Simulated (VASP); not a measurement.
**BN (F-43m) under uniaxial stress along [001]**

How do the elastic response and the band edges of BN follow uniaxial stress along [001]?

Program: VASP 6.6.1. Level of theory: LDA; plane waves and PAW (B, N), in the first sound run; inputs show where later runs differ. Results are calculated unless marked as measured.

## Step 1: Set-up

The structure is cubic, space group F-43m (No. 216). Conventional cell: a = 3.616 Å, b = 3.616 Å, c = 3.616 Å, α = 90.00°, β = 90.00°, γ = 90.00°. Nearest to B lie 4 N at 1.57 Å. Nearest to N lie 4 B at 1.57 Å. Farther neighbours and most contacts between anions are not listed.

## Step 2: Relax the crystal, LDA

The series starts from the cell that this level prefers, so that zero strain is near zero stress.

This step took 2 runs in a row; the last is shown.

Level: LDA; plane waves and PAW (B, N).

INCAR

```
SYSTEM = BN
PREC = Accurate
ENCUT = 600
EDIFF = 1E-07
NELM = 120
ISMEAR = 0
SIGMA = 0.02
LREAL = .FALSE.
ALGO = Normal
GGA = CA
NBANDS = 10
LASPH = .TRUE.
LORBIT = 11
LWAVE = .FALSE.
LCHARG = .FALSE.
KPAR = 12
IBRION = 2
NSW = 40
ISIF = 3
EDIFFG = -0.005
POTIM = 0.4
```

POSCAR

```
BN
1.0
    0.0000000000      1.7913124886      1.7913124886
    1.7913124886      0.0000000000      1.7913124886
    1.7913124886      1.7913124886      0.0000000000
B N
1 1
Direct
    0.0000000000      0.0000000000      0.0000000000
    0.2500000000      0.2500000000      0.2500000000
```

KPOINTS

```
Automatic mesh
0
Gamma
14 14 14
0 0 0
```

PAW data sets: B and N (LDA family, release 64).

Started as:

```sh
$ mpirun -np 12 vasp_std
```

What it wrote:

```text
[banner, memory and clock lines left out]
running   12 mpi-ranks, on    1 nodes
[...]
|                                                                             |
|           W    W    AA    RRRRR   N    N  II  N    N   GGGG   !!!           |
|           W    W   A  A   R    R  NN   N  II  NN   N  G    G  !!!           |
|           W    W  A    A  R    R  N N  N  II  N N  N  G       !!!           |
|           W WW W  AAAAAA  RRRRR   N  N N  II  N  N N  G  GGG   !            |
|           WW  WW  A    A  R   R   N   NN  II  N   NN  G    G                |
|           W    W  A    A  R    R  N    N  II  N    N   GGGG   !!!           |
|                                                                             |
|     For optimal performance we recommend to set                             |
|       NCORE = 2 up to number-of-cores-per-socket                            |
|     NCORE specifies how many cores store one orbital (NPAR=cpu/NCORE).      |
|     This setting can greatly improve the performance of VASP for DFT.       |
[...]
|     Unfortunately you need to use the default for GW and RPA                |
|     calculations (for HF NCORE is supported but not extensively tested      |
|     yet).                                                                   |
|                                                                             |

 LDA part: xc-table for (Slater(with rela. corr.)+CA(PZ))
 , standard interpolation
 POSCAR, INCAR and KPOINTS ok, starting setup
[...]
entering main loop
       N       E                     dE             d eps       ncg     rms          rms(c)
DAV:   1     0.109638735813E+02    0.10964E+02   -0.55379E+03  2114   0.887E+02
DAV:   2    -0.201365324263E+02   -0.31100E+02   -0.30342E+02  2490   0.172E+02
DAV:   3    -0.205964892827E+02   -0.45996E+00   -0.45904E+00  2446   0.185E+01
DAV:   4    -0.205971144821E+02   -0.62520E-03   -0.62518E-03  2254   0.767E-01
[...]
DAV:  10    -0.194164105011E+02    0.15730E-04   -0.44267E-05  2334   0.673E-02    0.138E-02
DAV:  11    -0.194164109778E+02   -0.47673E-06   -0.17733E-06  2318   0.968E-03    0.613E-03
DAV:  12    -0.194164109081E+02    0.69730E-07   -0.50014E-07  2238   0.445E-03
   1 F= -.19416411E+02 E0= -.19416411E+02  d E =-.194164E+02
[...]
reached required accuracy - stopping structural energy minimisation
```

Wall time 1.4 s (12 MPI ranks of Intel Xeon 6975P-C (Granite Rapids), shared host); peak memory 1.3 GiB.

The logs omit lines about the potential files and the build; timing stands in the text.

From OUTCAR (step 2):

```text
  Total        0.0020121      0.0020121      0.0020121      0.0000000      0.0000000      0.0000000
  in kB        0.2804314      0.2804314      0.2804314      0.0000000      0.0000000      0.0000000
  external PRESSURE =       0.2804314 kB  Pullay stress =       0.0000000 kB

 POSITION                                       TOTAL-FORCE (eV/Angst)
 -----------------------------------------------------------------------------------
      0.00000      0.00000      0.00000        -0.000000      0.000000      0.000000
      0.89566      0.89566      0.89566         0.000000     -0.000000     -0.000000
 -----------------------------------------------------------------------------------
    total drift:                               -0.000000     -0.000000     -0.000000

  FREE ENERGIE OF THE ION-ELECTRON SYSTEM (eV)
  ---------------------------------------------------
  free  energy   TOTEN  =       -19.4164109081 eV

  energy  without entropy=      -19.4164109081  energy(sigma->0) =      -19.41641091

 reached required accuracy - stopping structural energy minimisation

[... 3 further parts left out ...]
[key lines of the parts left out:]
E-fermi :   7.8891
```

Numbers from this step:

```
energy(sigma→0) of the program : -19.4164 eV
stress, compression positive   : xx, yy, zz 0.03, 0.03, 0.03 GPa
volume                         : 11.496 Å³
ionic steps                    : 1
```

## Step 3: Strain across the axis, LDA

One member in full: the axis is strained by -2 %, and the two directions across it are strained alike until their mean stress is under 0.012 GPa or five steps are spent.

This step took 3 runs, each at a new trial strain with the atoms of the one before; the last is shown.

Level: LDA; plane waves and PAW (B, N); cell typed or built by script.

Changes to INCAR since step 2:

```diff
@@ -15,7 +15,7 @@
 LCHARG = .FALSE.
-KPAR = 12
-IBRION = 2
-NSW = 40
-ISIF = 3
-EDIFFG = -0.005
-POTIM = 0.4
+KPAR = 3
+IBRION = 1
+NSW = 25
+ISIF = 2
+EDIFFG = -0.004
+POTIM = 0.3
```

POSCAR

```
BN
1.0
    0.0000000000      1.7986272650      1.7554862390
    1.7986272650      0.0000000000      1.7554862390
    1.7986272650      1.7986272650      0.0000000000
B N
1 1
Direct
    0.0000000000      0.0000000000      0.0000000000
    0.2500000000      0.2500000000      0.2500000000
```

KPOINTS is that of step 2.

Started as:

```sh
$ mpirun -np 3 vasp_std
```

What it wrote:

```text
[banner, memory and clock lines left out]
running    3 mpi-ranks, on    1 nodes
[...]
LDA part: xc-table for (Slater(with rela. corr.)+CA(PZ))
 , standard interpolation
 POSCAR, INCAR and KPOINTS ok, starting setup
[...]
entering main loop
       N       E                     dE             d eps       ncg     rms          rms(c)
DAV:   1     0.108431934716E+02    0.10843E+02   -0.55988E+03  5040   0.890E+02
DAV:   2    -0.201433822343E+02   -0.30987E+02   -0.30148E+02  5892   0.170E+02
DAV:   3    -0.206085055678E+02   -0.46512E+00   -0.46422E+00  5700   0.182E+01
DAV:   4    -0.206090782128E+02   -0.57264E-03   -0.57263E-03  5308   0.759E-01
[...]
DAV:  10    -0.194052001715E+02    0.15697E-04   -0.43238E-05  5510   0.668E-02    0.138E-02
DAV:  11    -0.194052006357E+02   -0.46422E-06   -0.17355E-06  5426   0.961E-03    0.610E-03
DAV:  12    -0.194052005676E+02    0.68180E-07   -0.48367E-07  5198   0.441E-03
   1 F= -.19405201E+02 E0= -.19405201E+02  d E =-.194052E+02
 BRION: g(F)=  0.103E-45 g(S)=  0.000E+00
 reached required accuracy - stopping structural energy minimisation
```

Elapsed: 4.2 s, on 3 MPI ranks; peak memory 0.39 GiB; 11 s of CPU time.

OUTCAR, selected parts (step 3):

```text
  Total       -0.0003105     -0.0003105      1.0599897      0.0000000     -0.0000000      0.0000000
  in kB       -0.0437970     -0.0437970    149.5210919      0.0000000     -0.0000000      0.0000000
  external PRESSURE =      49.8111660 kB  Pullay stress =       0.0000000 kB

 POSITION                                       TOTAL-FORCE (eV/Angst)
 -----------------------------------------------------------------------------------
      0.00000      0.00000      0.00000         0.000000      0.000000     -0.000000
      0.89931      0.89931      0.87774        -0.000000     -0.000000      0.000000
 -----------------------------------------------------------------------------------
    total drift:                               -0.000001     -0.000001      0.000001

  FREE ENERGIE OF THE ION-ELECTRON SYSTEM (eV)
  ---------------------------------------------------
  free  energy   TOTEN  =       -19.4052005676 eV

  energy  without entropy=      -19.4052005676  energy(sigma->0) =      -19.40520057

[... 1 part as in an earlier step ...]

[... 3 further parts left out ...]
[key lines of the parts left out:]
E-fermi :   8.1380
```

Read from the output:

```
energy(sigma→0) of the program : -19.4052 eV
stress, compression positive   : xx, yy, zz 0.00, 0.00, 14.95 GPa
ionic steps                    : 1
```

## Step 4: Band edges, TB-mBJ with spin-orbit coupling

Short lines in KPOINTS_OPT sample the zone centre along and across the axis, for masses, and the other valleys.

Level: TB-mBJ, spin-orbit coupling; plane waves and PAW (B, N); cell typed or built by script.

INCAR

```
SYSTEM = BN
PREC = Accurate
ENCUT = 600
EDIFF = 1E-06
NELM = 150
ISMEAR = 0
SIGMA = 0.02
LREAL = .FALSE.
ALGO = Normal
METAGGA = MBJ
LASPH = .TRUE.
LNONCOLLINEAR = .TRUE.
MAGMOM = 0 0 0 0 0 0
NBANDS = 18
GGA_COMPAT = .FALSE.
LSORBIT = .TRUE.
LWAVE = .FALSE.
LCHARG = .FALSE.
KPAR = 3
```

POSCAR is that of step 3.

KPOINTS

```
Automatic mesh
0
Gamma
11 11 11
0 0 0
```

KPOINTS_OPT

```
Line mode
6
Line-mode
Reciprocal
  0.00000000   0.00000000   0.00000000
  0.01396972   0.01396972  -0.00000000

  0.00000000   0.00000000   0.00000000
  0.00000000  -0.01431302  -0.01431302

  0.31000000   0.31000000   0.00000000
  0.50000000   0.50000000   0.00000000

  0.00000000   0.31000000   0.31000000
  0.00000000   0.50000000   0.50000000

  0.45000000   0.45000000   0.45000000
  0.50000000   0.50000000   0.50000000

  0.45000000   0.00000000   0.00000000
  0.50000000   0.00000000   0.00000000

  0.42500000   0.42500000   0.00000000
  0.42500000   0.43931302   0.01431302

  0.50000000   0.50000000   0.50000000
  0.48987917   0.51012083   0.50000000
```

Started as:

```sh
$ mpirun -np 3 vasp_ncl
```

What it wrote:

```text
[banner, memory and clock lines left out]
running    3 mpi-ranks, on    1 nodes
[...]
|                                                                             |
|               ----> ADVICE to this user running VASP <----                  |
|                                                                             |
|     You enforced a specific xc type in the INCAR file but a different       |
|     [... a line on the potential file left out ...]
|     I HOPE YOU KNOW WHAT YOU ARE DOING!                                     |
|                                                                             |

 LDA part: xc-table for (None), standard interpolation
 POSCAR, INCAR and KPOINTS ok, starting setup
[...]
entering main loop
       N       E                     dE             d eps       ncg     rms          rms(c)
DAV:   1     0.203625205977E+02    0.20363E+02   -0.46839E+03  7236   0.999E+02
DAV:   2    -0.201558271941E+02   -0.40518E+02   -0.37802E+02  9794   0.223E+02
DAV:   3    -0.213317963639E+02   -0.11760E+01   -0.11684E+01  8296   0.325E+01
DAV:   4    -0.213343003651E+02   -0.25040E-02   -0.25035E-02  7776   0.174E+00
[...]
DAV:  33    -0.187165840883E+02    0.10145E-05   -0.25153E-12  3654   0.191E-05    0.224E-06
DAV:  34    -0.187165853346E+02   -0.12463E-05    0.13519E-13  3642   0.760E-06    0.126E-06
DAV:  35    -0.187165851160E+02    0.21864E-06    0.11680E-13  3642   0.458E-06
   1 F= -.18716585E+02 E0= -.18716585E+02  d E =-.612093E-12  mag=     0.0000    -0.0000    -0.0000
 Start KPOINTS_OPT (optional k-point list driver)
k-point batch [1-48\48]
       N       E                     dE             ncg
DAV:   1     0.246658040118E+04   -0.12222E+05     1728
DAV:   2     0.385522693210E+03   -0.20811E+04     2374
DAV:   3     0.330257893684E+03   -0.55265E+02     1958
DAV:   4     0.330158194429E+03   -0.99699E-01     1928
DAV:   5     0.330158043440E+03   -0.15099E-03     1862
DAV:   6     0.330158043114E+03   -0.32604E-06     1598
```

The job ended after 65 s (3 MPI ranks; peak memory 0.76 GiB).

Parts of OUTCAR (step 4):

```text
  LATTYP: Found a body centered tetragonal cell.
 ALAT       =     2.5436430718
 C/A-ratio  =     1.3802929023

 Subroutine GETGRP returns: Found  8 space group operations
 (whereof  8 operations were pure point group operations)

The static configuration has the point symmetry D_2d.

 Found    201 irreducible k-points:

   k-points           NKPTS =    201   k-points in BZ     NKDIM =    201   number of bands    NBANDS=     18

   dimension x,y,z NGX =    20 NGY =   20 NGZ =   20
   dimension x,y,z NGXF=    40 NGYF=   40 NGZF=   40

   ENCUT  =  600.0 eV  44.10 Ry    6.64 a.u.   5.02  5.02  5.08*2*pi/ulx,y,z

   NELECT =       8.0000    total number of electrons

 E-fermi :   8.2251

 k-point     1 :       0.0000    0.0000    0.0000
  band No.  band energies     occupation
    ...
      4       7.8876      1.00000
      5       7.9010      1.00000
      6       7.9010      1.00000
      7       8.1440      1.00000
      8       8.1440      1.00000
      9      18.3558      0.00000
     10      18.3558      0.00000
     11      18.4870      0.00000
     12      18.4870      0.00000
     13      18.4917      0.00000
    ...

 k-point     2 :       0.0909    0.0000    0.0000
  band No.  band energies     occupation
    ...
      4       6.9117      1.00000
      5       7.6801      1.00000
      6       7.6801      1.00000
      7       7.8807      1.00000
      8       7.8817      1.00000
      9      18.5699      0.00000
     10      18.5717      0.00000
     11      18.8211      0.00000
     12      18.8222      0.00000
     13      18.8272      0.00000
    ...

  Total       -5.3581093     -5.3581093     -4.0569805      0.0000000      0.0000000      0.0000000
  in kB     -755.8095601   -755.8095601   -572.2736317      0.0000000      0.0000000      0.0000000
  external PRESSURE =    -694.6309173 kB  Pullay stress =       0.0000000 kB

  FREE ENERGIE OF THE ION-ELECTRON SYSTEM (eV)
  ---------------------------------------------------
  free  energy   TOTEN  =       -18.7165851160 eV

  energy  without entropy=      -18.7165851160  energy(sigma->0) =      -18.71658512

 Spin-Orbit-Coupling matrix elements
 Ion:    1  E_soc:     -0.0000030
 Ion:    2  E_soc:     -0.0000391

[... 2 parts as in an earlier step ...]

[... 7 further parts left out ...]
```

## Step 5: Band edges, r2SCAN with spin-orbit coupling

Short lines in KPOINTS_OPT sample the zone centre along and across the axis, for masses, and the other valleys.

Level: r2SCAN, spin-orbit coupling; plane waves and PAW (B, N); cell typed or built by script.

Changes to INCAR since step 4:

```diff
@@ -4,3 +4,3 @@
 EDIFF = 1E-06
-NELM = 150
+NELM = 100
 ISMEAR = 0
@@ -9,3 +9,3 @@
 ALGO = Normal
-METAGGA = MBJ
+METAGGA = R2SCAN
 LASPH = .TRUE.
```

POSCAR is that of step 4.

KPOINTS is that of step 4.

KPOINTS_OPT is that of step 4.

Started as:

```sh
$ mpirun -np 3 vasp_ncl
```

What it wrote:

```text
[banner, memory and clock lines left out]
running    3 mpi-ranks, on    1 nodes
[...]
[... a notice as in an earlier step ...]

 LDA part: xc-table for (None), standard interpolation
 POSCAR, INCAR and KPOINTS ok, starting setup
[...]
entering main loop
       N       E                     dE             d eps       ncg     rms          rms(c)
DAV:   1     0.223374403073E+01    0.22337E+01   -0.47583E+03  7236   0.101E+03
DAV:   2    -0.393410097528E+02   -0.41575E+02   -0.38802E+02  9760   0.230E+02
DAV:   3    -0.405346426705E+02   -0.11936E+01   -0.11856E+01  8378   0.330E+01
DAV:   4    -0.405372321339E+02   -0.25895E-02   -0.25889E-02  7792   0.180E+00
[...]
DAV:  10    -0.372336178732E+02   -0.10835E-03   -0.34134E-04  7600   0.205E-01    0.478E-02
DAV:  11    -0.372336085431E+02    0.93302E-05   -0.24180E-05  7528   0.761E-02    0.866E-03
DAV:  12    -0.372336088879E+02   -0.34485E-06   -0.28572E-06  7746   0.198E-02
   1 F= -.37233609E+02 E0= -.37233609E+02  d E =-.150115E-17  mag=     0.0000    -0.0000     0.0000
 Start KPOINTS_OPT (optional k-point list driver)
k-point batch [1-48\48]
       N       E                     dE             ncg
DAV:   1     0.235131205845E+04   -0.12337E+05     1728
DAV:   2     0.259219913866E+03   -0.20921E+04     2374
DAV:   3     0.202662773447E+03   -0.56557E+02     1952
DAV:   4     0.202563241068E+03   -0.99532E-01     1882
DAV:   5     0.202563113566E+03   -0.12750E-03     1870
DAV:   6     0.202563113341E+03   -0.22528E-06     1564
```

The job ended after 90 s (3 MPI ranks; peak memory 0.76 GiB; 4.5 min of CPU time).

Parts of OUTCAR (step 5):

```text
  Total        0.6801503      0.6801503      1.7910674      0.0000000      0.0000000     -0.0000000
  in kB       95.9413216     95.9413216    252.6461874      0.0000000      0.0000000     -0.0000000
  external PRESSURE =     148.1762768 kB  Pullay stress =       0.0000000 kB

 POSITION                                       TOTAL-FORCE (eV/Angst)
 -----------------------------------------------------------------------------------
      0.00000      0.00000      0.00000        -0.000000     -0.000000      0.000000
      0.89931      0.89931      0.87774         0.000000      0.000000     -0.000000
 -----------------------------------------------------------------------------------
    total drift:                               -0.000001     -0.000001      0.000001

  FREE ENERGIE OF THE ION-ELECTRON SYSTEM (eV)
  ---------------------------------------------------
  free  energy   TOTEN  =       -37.2336088879 eV

  energy  without entropy=      -37.2336088879  energy(sigma->0) =      -37.23360889

[... 2 parts as in an earlier step ...]

[... 1 further part left out ...]
[key lines of the parts left out:]
E-fermi :   8.2334
```

Numbers from this step:

| Quantity | Value |
| --- | --- |
| energy(sigma→0) of the program | -37.2336 eV |
| stress, compression positive | xx, yy, zz 9.59, 9.59, 25.26 GPa |

The run ends at a pressure of 14.82 GPa.

[end of part 1 of 2]

[Lines on the potential files, build, host, timing and source positions are cut from VASP's logs without a mark.]

[Logs are printed without paths, hosts, clocks, repeated set-up lines and the standing remarks that a program may print on its own settings, such as how far it seeks lower states.]

[Hosts, paths, dates, database ids (printed as entryN), source tags and the programs' standing remarks are cut or masked in the printed files.]

[In band tables of VASP the shares of atoms and orbitals are scaled to a sum of 1 inside the atoms' spheres.]
